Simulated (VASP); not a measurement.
# B2Ru3 (P4/mbm) in VASP: single point with PBE

Aim: the single point of B2Ru3 with PBE.

Everything below comes from runs of VASP 6.6.1. Logs are shortened: lines on timing, memory, paths and dates and some standing lists are left out, and cuts for length are marked.

## Step 1: The cell of the first run

Symmetry: P4/mbm, No. 127, tetragonal system. Conventional cell: a = 6.211 Å, b = 6.211 Å, c = 2.754 Å, α = 90.00°, β = 90.00°, γ = 90.00°. Within 3.0 Å of B (site symmetry m2m) lie 8 Ru at 2.24 to 2.38 Å and 3 B at 2.55 to 2.75 Å. Ru (site symmetry m2m) has 6 B at 2.24 to 2.31 Å and 7 Ru at 2.71 to 2.75 Å within 3.0 Å. Ru (site symmetry 4/m) has 4 B at 2.38 Å and 10 Ru at 2.73 to 2.75 Å within 3.1 Å.

## Step 2: Single point, PBE

The input, INCAR:

```
SYSTEM = B2Ru3
ALGO = Normal
EDIFF = 1E-6
ENCUT = 500
GGA = PE
GGA_COMPAT = .FALSE.
ISIF = 2
ISMEAR = 0
LASPH = .TRUE.
LCHARG = .FALSE.
LREAL = .FALSE.
LWAVE = .FALSE.
NBANDS = 59
NELM = 120
PREC = Accurate
SIGMA = 0.2
```

The input, KPOINTS:

```
k-points
0
G
  3 3 5
  0 0 0
```

The input, POSCAR:

```
B2Ru3
1.0
    6.2107684023      0.0000000000      0.0000000000
    0.0000000000      6.2107684023      0.0000000000
    0.0000000000      0.0000000000      2.7544643492
B Ru
4 6
Direct
    0.3547054923      0.8547054923      0.0000000000
    0.6452945077      0.1452945077      0.0000000000
    0.1452945077      0.3547054923      0.0000000000
    0.8547054923      0.6452945077      0.0000000000
    0.1541751207      0.6541751207      0.5000000000
    0.8458248793      0.3458248793      0.5000000000
    0.3458248793      0.1541751207      0.5000000000
    0.6541751207      0.8458248793      0.5000000000
    0.0000000000      0.0000000000      0.0000000000
    0.5000000000      0.5000000000      0.0000000000
```

Potentials or basis: VASP PAW PBE potentials, release 64 (B, Ru_pv).

The run is started by

```
$ cat potpaw_PBE.64/B/POTCAR potpaw_PBE.64/Ru_pv/POTCAR > POTCAR
$ mpirun -np 1 vasp_std > vasp.out
```

OUTCAR:

```text
SYSTEM = B2Ru3
   EDIFF = 1E-6
   ENCUT = 500
   GGA = PE
   ISIF = 2
   ISMEAR = 0
   LASPH = .TRUE.
   LREAL = .FALSE.
   NELM = 120
   PREC = Accurate

 ion  position               nearest neighbor table
   1  0.355  0.855  0.000-   5 2.24   5 2.24   8 2.31   7 2.31   7 2.31   8 2.31  10 2.38   9 2.38

   2  0.645  0.145  0.000-   6 2.24   6 2.24   8 2.31   7 2.31   7 2.31   8 2.31  10 2.38   9 2.38

   3  0.145  0.355  0.000-   7 2.24   7 2.24   5 2.31   5 2.31   6 2.31   6 2.31  10 2.38   9 2.38

   4  0.855  0.645  0.000-   8 2.24   8 2.24   5 2.31   5 2.31   6 2.31   6 2.31  10 2.38   9 2.38

   5  0.154  0.654  0.500-   1 2.24   1 2.24   4 2.31   3 2.31   3 2.31   4 2.31   6 2.71  10 2.73
                             9 2.73   9 2.73  10 2.73   8 3.33   7 3.33   7 3.33   8 3.33
   6  0.846  0.346  0.500-   2 2.24   2 2.24   4 2.31   3 2.31   3 2.31   4 2.31   5 2.71  10 2.73
                             9 2.73   9 2.73  10 2.73   8 3.33   7 3.33   8 3.33   7 3.33
   7  0.346  0.154  0.500-   3 2.24   3 2.24   1 2.31   1 2.31   2 2.31   2 2.31   8 2.71  10 2.73
                             9 2.73   9 2.73  10 2.73   5 3.33   6 3.33   5 3.33   6 3.33
   8  0.654  0.846  0.500-   4 2.24   4 2.24   1 2.31   1 2.31   2 2.31   2 2.31   7 2.71  10 2.73
                             9 2.73   9 2.73  10 2.73   5 3.33   6 3.33   6 3.33   5 3.33
   9  0.000  0.000  0.000-   1 2.38   2 2.38   3 2.38   4 2.38   5 2.73   6 2.73   7 2.73   8 2.73
                             5 2.73   6 2.73   7 2.73   8 2.73
  10  0.500  0.500  0.000-   1 2.38   2 2.38   3 2.38   4 2.38   5 2.73   6 2.73   7 2.73   8 2.73
                             5 2.73   6 2.73   7 2.73   8 2.73

  LATTYP: Found a simple tetragonal cell.
 ALAT       =     6.2107684023
 C/A-ratio  =     0.4434981585

  Lattice vectors:

 A1 = (   6.2107684023,   0.0000000000,   0.0000000000)
 A2 = (   0.0000000000,   6.2107684023,   0.0000000000)
 A3 = (   0.0000000000,   0.0000000000,   2.7544643492)

Analysis of symmetry for initial positions (statically):
=====================================================================
 Subroutine PRICEL returns:
 Original cell was already a primitive cell.

 Routine SETGRP: Setting up the symmetry group for a
 simple tetragonal supercell.

 Subroutine GETGRP returns: Found 16 space group operations
 (whereof  8 operations were pure point group operations)
 out of a pool of 16 trial point group operations.

The static configuration has the point symmetry C_4h.
 The point group associated with its full space group is D_4h.

Analysis of symmetry for dynamics (positions and initial velocities):
=====================================================================
 Subroutine PRICEL returns:
 Original cell was already a primitive cell.

 Routine SETGRP: Setting up the symmetry group for a
 simple tetragonal supercell.

 Subroutine GETGRP returns: Found 16 space group operations
 (whereof  8 operations were pure point group operations)
 out of a pool of 16 trial point group operations.

The dynamic configuration has the point symmetry C_4h.
 The point group associated with its full space group is D_4h.

 Subroutine INISYM returns: Found 16 space group operations
 (whereof  8 operations are pure point group operations),
 and found     1 'primitive' translations

----------------------------------------------------------------------------------------

                                     Primitive cell

  volume of cell :     106.2497

  direct lattice vectors                    reciprocal lattice vectors
     6.210768402  0.000000000  0.000000000     0.161010673  0.000000000  0.000000000
     0.000000000  6.210768402  0.000000000     0.000000000  0.161010673  0.000000000
     0.000000000  0.000000000  2.754464349     0.000000000  0.000000000  0.363046993

  length of vectors
     6.210768402  6.210768402  2.754464349     0.161010673  0.161010673  0.363046993

  position of ions in fractional coordinates (direct lattice)
     0.354705492  0.854705492  0.000000000
     0.645294508  0.145294508  0.000000000
     0.145294508  0.354705492  0.000000000
     0.854705492  0.645294508  0.000000000
     0.154175121  0.654175121  0.500000000
     0.845824879  0.345824879  0.500000000
     0.345824879  0.154175121  0.500000000
     0.654175121  0.845824879  0.500000000
     0.000000000  0.000000000  0.000000000
     0.500000000  0.500000000  0.000000000

  ion indices of the primitive-cell ions
   primitive index   ion index
                 1           1
                 2           2
                 3           3
                 4           4
                 5           5
                 6           6
                 7           7
                 8           8
                 9           9
                10          10

----------------------------------------------------------------------------------------

 KPOINTS: k-points

Automatic generation of k-mesh.
 Grid dimensions read from file:
 generate k-points for:    3    3    5

 Generating k-lattice:

  Cartesian coordinates                     Fractional coordinates (reciprocal lattice)
     0.053670224  0.000000000  0.000000000     0.333333333  0.000000000  0.000000000
     0.000000000  0.053670224  0.000000000     0.000000000  0.333333333  0.000000000
     0.000000000  0.000000000  0.072609399     0.000000000  0.000000000  0.200000000

  Length of vectors
     0.053670224  0.053670224  0.072609399

  Shift w.r.t. Gamma in fractional coordinates (k-lattice)
     0.000000000  0.000000000  0.000000000

 Subroutine IBZKPT returns following result:
 ===========================================

 Found      9 irreducible k-points:

 Following reciprocal coordinates:
            Coordinates               Weight
  0.000000  0.000000  0.000000      1.000000
  0.333333  0.000000  0.000000      4.000000
  0.333333  0.333333  0.000000      4.000000
  0.000000  0.000000  0.200000      2.000000
  0.333333  0.000000  0.200000      8.000000
  0.333333  0.333333  0.200000      8.000000
  0.000000  0.000000  0.400000      2.000000
  0.333333  0.000000  0.400000      8.000000
  0.333333  0.333333  0.400000      8.000000
   k-points           NKPTS =      9   k-points in BZ     NKDIM =      9   number of bands    NBANDS=     59
   number of dos      NEDOS =    301   number of ions     NIONS =     10
   total plane-waves  NPLWV =  46080
   dimension x,y,z NGX =    48 NGY =   48 NGZ =   20
   dimension x,y,z NGXF=    96 NGYF=   96 NGZF=   40
   ions per type =               4   6
   NGX,Y,Z   is equivalent  to a cutoff of  12.85, 12.85, 12.07 a.u.
   NGXF,Y,Z  is equivalent  to a cutoff of  25.70, 25.70, 24.14 a.u.
 SYSTEM =  B2Ru3
   PREC   = accura    normal or accurate (medium, high low for compatibility)
   ISTART =      0    job   : 0-new  1-cont  2-samecut
   ICHARG =      2    charge: 1-file 2-atom 10-const
   ISPIN  =      1    spin polarized calculation?
   LNONCOLLINEAR =      F non collinear calculations
   LSORBIT =      F    spin-orbit coupling
   LASPH  =      T    aspherical Exc in radial PAW
   ENCUT  =  500.0 eV  36.75 Ry    6.06 a.u.  11.32 11.32  5.02*2*pi/ulx,y,z
   NELM   =    120;   NELMIN=  2; NELMDL= -5     # of ELM steps
   EDIFF  = 0.1E-05   stopping-criterion for ELM
   LREAL  =      F    real-space projection
   EDIFFG = 0.1E-04   stopping-criterion for IOM
   NSW    =      0    number of steps for IOM
   IBRION =     -1    ionic relax: 0-MD 1-quasi-New 2-CG
   NFREE  =      0    steps in history (QN), initial steepest desc. (CG)
   ISIF   =      2    stress and relaxation
   ISYM   =      2    0-nonsym 1-usesym 2-fastsym
   POTIM  = 0.5000    time-step for ionic-motion
   TEBEG  =    0.0;   TEEND  =   0.0 temperature during run
   PSTRESS=    0.0 pullay stress
   NELECT =      96.0000    total number of electrons
   NUPDOWN=      -1.0000    fix difference up-down
   EMIN   =  10.00;   EMAX   =-10.00  energy-range for DOS
   EFERMI =   0.00;   METHOD = LEGACY
   ISMEAR =     0;   SIGMA  =   0.20  broadening in eV -4-tet -1-fermi 0-gaus
   EFERMI_NEDOS =   21; number of points for ismear=-14 and -15
   IALGO  =     38    algorithm
   IMIX   =      4    mixing-type and parameters
     AMIX     =   0.40;   BMIX     =  1.00
     AMIX_MAG =   1.60;   BMIX_MAG =  1.00
  volume/ion in A,a.u.               =      10.62        71.70
  Fermi-wavevector in a.u.,A,eV,Ry     =   1.582666  2.990805 34.080308  2.504832
  Thomas-Fermi vector in A             =   2.682554
   LORBIT       =      0    0 simple, 1 ext, 2 COOP (PROOUT), +10 PAW based schemes
   GGA     = PE    functional components
   LHFCALC =     F    Hartree Fock is set to
   AEXX    =    0.0000 exact exchange contribution
   IVDW    =     0    specifies the selected vdW correction
   LEPSILON=     F    determine dielectric tensor
   LRPA    =     F    only Hartree local field effects (RPA)
 non-spin polarized calculation
 Gauss-broadening in eV      SIGMA  =   0.20
  energy-cutoff  :      500.00
  volume of cell :      106.25
 maximum number of plane-waves:      2710
 NGX is ok and might be reduce to    48
   NGX = 23   NGY = 23   NGZ = 11

 number of electron      96.0000008 magnetization

 Free energy of the ion-electron system (eV)
  ---------------------------------------------------
  ext. energy  EPLUGINS =         0.00000000
  ---------------------------------------------------
  free energy    TOTEN  =       -82.44125964 eV

  energy without entropy =      -82.24781406  energy(sigma->0) =      -82.34453685

 E-fermi :  12.1267     XC(G=0): -13.7985

 val. band max:       12.0839571500   @ k =   0.3333   0.3333   0.2000
 cond. band min:      12.1284612372   @ k =   0.3333   0.3333   0.4000
 fundamental gap:      0.0445040872
 Fermi energy:        12.1266733941

 k-point     1 :       0.0000    0.0000    0.0000
  band No.  band energies     occupation
      1     -31.3016      2.00000
      2     -31.3016      2.00000
      3     -31.1406      2.00000
      4     -31.0809      2.00000
      5     -31.0369      2.00000
      6     -31.0369      2.00000
[... 547 lines left out ...]
     58      15.8614      0.00000
     59      16.6840      0.00000

------------------------ aborting loop because EDIFF is reached ----------------------------------------

  FORCE on cell =-STRESS in cart. coord.  units (eV):
  Direction    XX          YY          ZZ          XY          YZ          ZX
  --------------------------------------------------------------------------------------
  -------------------------------------------------------------------------------------
  Total        0.2312621      0.2312621      0.0335985      0.0000000      0.0000000      0.0000000
  in kB        3.4872837      3.4872837      0.5066442      0.0000000      0.0000000      0.0000000
  external PRESSURE =       2.4937372 kB  Pullay stress =       0.0000000 kB

 VOLUME and BASIS-vectors are now :
 -----------------------------------------------------------------------------
  energy-cutoff  :      500.00
  volume of cell :      106.25
      direct lattice vectors                 reciprocal lattice vectors
     6.210768402  0.000000000  0.000000000     0.161010673  0.000000000  0.000000000
     0.000000000  6.210768402  0.000000000     0.000000000  0.161010673  0.000000000
     0.000000000  0.000000000  2.754464349     0.000000000  0.000000000  0.363046993

 POSITION                                       TOTAL-FORCE (eV/Angst)
 -----------------------------------------------------------------------------------
      2.20299      5.30838      0.00000         0.014329      0.014329     -0.000000
      4.00777      0.90239      0.00000        -0.014329     -0.014329      0.000000
      0.90239      2.20299      0.00000        -0.014329      0.014329     -0.000000
      5.30838      4.00777      0.00000         0.014329     -0.014329      0.000000
      0.95755      4.06293      1.37723        -0.017293     -0.017293     -0.000000
      5.25322      2.14784      1.37723         0.017293      0.017293      0.000000
      2.14784      0.95755      1.37723         0.017293     -0.017293     -0.000000
      4.06293      5.25322      1.37723        -0.017293      0.017293      0.000000
      0.00000      0.00000      0.00000        -0.000000     -0.000000      0.000000
      3.10538      3.10538      0.00000        -0.000000     -0.000000      0.000000
 -----------------------------------------------------------------------------------
    total drift:                                0.000000     -0.000000     -0.000000

  FREE ENERGIE OF THE ION-ELECTRON SYSTEM (eV)
  ---------------------------------------------------
  free  energy   TOTEN  =       -82.4412596422 eV

  energy  without entropy=      -82.2478140609  energy(sigma->0) =      -82.34453685
```

Wall time 44 s (1 thread of Intel Xeon 8481C, shared host); peak memory 0.21 GiB.

Results:

| Property | Result |
| --- | --- |
| Free energy | -82.4413 eV |
| Pressure | 0.2 GPa |
| Largest force | 0.024 eV/Å |
| Band gap on the k mesh | zero (bands 48 and 49 overlap by 1.05 eV) |

Forces in eV/Å, atoms in the order of the input:
```
B    0.014  0.014  0.000
B   -0.014 -0.014  0.000
B   -0.014  0.014  0.000
B    0.014 -0.014  0.000
Ru  -0.017 -0.017  0.000
Ru   0.017  0.017  0.000
Ru   0.017 -0.017  0.000
Ru  -0.017  0.017  0.000
Ru   0.000  0.000  0.000
Ru   0.000  0.000  0.000
```

Caveat: the k points lie up to 0.46 Å⁻¹ apart, too coarse for converged energies and pressures of a metal.

The gap in the log of VASP goes by the Fermi energy; the results here count the filled bands.